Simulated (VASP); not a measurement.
These are rev-vdW-DF2, VASP's PBE PAW potentials (set 64) (plane waves; VASP) values and carry that method's errors.

Input for VASP

INCAR:
```
LREAL=.False.   # projection in real space or not
LASPH=.True.
LCHARG=.False.
ENCUT=520   # plane-wave cut-off (eV)
SYSTEM=NiSb
ISMEAR=0   # Gaussian
EDIFF=1E-7   # SCF stop (eV)
PARAM1=0.1234568
PARAM2=0.7114
AGGAC=0.0
LUSE_VDW=.True.
LORBIT=11
LMAXMIX=4   # l cut-off of mixed one-centre charges
SIGMA=0.05   # width (eV)
ALGO=Normal   # blocked Davidson
ICHARG=11   # fixed density
GGA=MK
NELM=100
ZAB_VDW=-1.8867
LWAVE=.False.
PREC=Accurate
```

### KPOINTS
```
k-points along high-symmetry lines
10
Line-mode
Reciprocal
  0.000000   0.000000   0.000000 ! GAMMA
 -0.000000   0.500000   0.000000 ! M

 -0.000000   0.500000   0.000000 ! M
 -0.333333   0.666667   0.000000 ! K

 -0.333333   0.666667   0.000000 ! K
  0.000000   0.000000   0.000000 ! GAMMA

  0.000000   0.000000   0.000000 ! GAMMA
  0.000000   0.000000   0.500000 ! A

  0.000000   0.000000   0.500000 ! A
 -0.000000   0.500000   0.500000 ! L

 -0.000000   0.500000   0.500000 ! L
 -0.333333   0.666667   0.500000 ! H

 -0.333333   0.666667   0.500000 ! H
  0.000000   0.000000   0.500000 ! A

 -0.000000   0.500000   0.500000 ! L
 -0.000000   0.500000   0.000000 ! M

 -0.333333   0.666667   0.500000 ! H
 -0.333333   0.666667   0.000000 ! K
```

**POSCAR**
```
NiSb
1.0
  1.9755029765  -3.4216716916   0.0000000000
  1.9755029765   3.4216716916   0.0000000000
  0.0000000000   0.0000000000   5.1507935086
Ni Sb
2 2
Direct
  0.0000000000   0.0000000000   0.5000000000
  0.0000000000   0.0000000000   0.0000000000
  0.3333330000   0.6666670000   0.2500000000
  0.6666670000   0.3333330000   0.7500000000
```

POTCAR, in this order: Ni Sb (PBE.64 set). Program: vasp_std. Read from the step before: CHGCAR.

The resulting files:

### OSZICAR
```
       N       E                     dE             d eps       ncg     rms          rms(c)
DAV:   1     0.172366748570E+03    0.17237E+03   -0.12787E+04  3428   0.164E+03
DAV:   2    -0.341008240560E+01   -0.17578E+03   -0.17109E+03  3471   0.321E+02
DAV:   3    -0.117677497565E+02   -0.83577E+01   -0.80816E+01  3975   0.850E+01
DAV:   4    -0.119758464333E+02   -0.20810E+00   -0.20519E+00  3767   0.122E+01
DAV:   5    -0.119825921921E+02   -0.67458E-02   -0.67411E-02  4403   0.231E+00
DAV:   6    -0.119828228391E+02   -0.23065E-03   -0.23064E-03  4369   0.354E-01
DAV:   7    -0.119828269589E+02   -0.41198E-05   -0.41202E-05  4525   0.408E-02
DAV:   8    -0.119828270743E+02   -0.11532E-06   -0.11452E-06  3033   0.468E-03
DAV:   9    -0.119828270756E+02   -0.13060E-08   -0.19934E-08  2321   0.128E-03
   1 F= -.11982827E+02 E0= -.11979449E+02  d E =-.675637E-02
```

OUTCAR:
```
 val. band max:        9.8924683778   @ k =  -0.0370   0.0741   0.5000

 cond. band min:       9.9039252623   @ k =   0.0000   0.5000   0.5000



 k-point     1 :       0.0000    0.0000    0.0000
  band No.  band energies     occupation
      1      -3.1544      2.00000
      2       1.2641      2.00000
      3       3.5680      2.00000
      4       5.8461      2.00000
      5       5.8461      2.00000
      6       6.6006      2.00000
      7       7.1782      2.00000
      8       7.1782      2.00000
      9       7.6202      2.00000
     10       7.6202      2.00000
     11       8.3751      2.00000
     12       8.3751      2.00000
     13       9.6521      2.00000
     14      10.2926      0.00000
     15      10.2926      0.00000
     16      12.1333      0.00000
     17      12.1333      0.00000
     18      12.8621      0.00000
     19      13.6204      0.00000

 k-point     2 :       0.0000    0.0556    0.0000
  band No.  band energies     occupation
      1      -3.1162      2.00000
      2       1.2622      2.00000
      3       3.6111      2.00000
      4       5.8395      2.00000
      5       5.8543      2.00000
      6       6.5879      2.00000
      7       7.1491      2.00000
      8       7.1623      2.00000
      9       7.5970      2.00000
     10       7.6272      2.00000
     11       8.3728      2.00000
     12       8.3754      2.00000
     13       9.6406      2.00000
     14       9.9546      0.08922
     15      10.1393      0.00000
     16      11.8533      0.00000
     17      12.2736      0.00000
     18      13.3600      0.00000
     19      13.5658      0.00000

 k-point     3 :       0.0000    0.1111    0.0000
  band No.  band energies     occupation
      1      -3.0022      2.00000
      2       1.2537      2.00000
      3       3.7399      2.00000
      4       5.8128      2.00000
      5       5.8789      2.00000
      6       6.5398      2.00000
      7       7.0632      2.00000
      8       7.1175      2.00000
...
```

The density is held fixed in this step, so its total energy and stress have no physical meaning. Unless said otherwise, spin-orbit coupling is left out, though it shifts the bands of the heavy elements here.

The compound is NiSb in the NiAs type structure. It is a metal here: bands cross the Fermi level, so the "val. band max" and "cond. band min" lines only give the levels nearest to it on the sampled path, not a band gap. It was relaxed first. The run is not spin-polarised, so no magnetic state was tried.
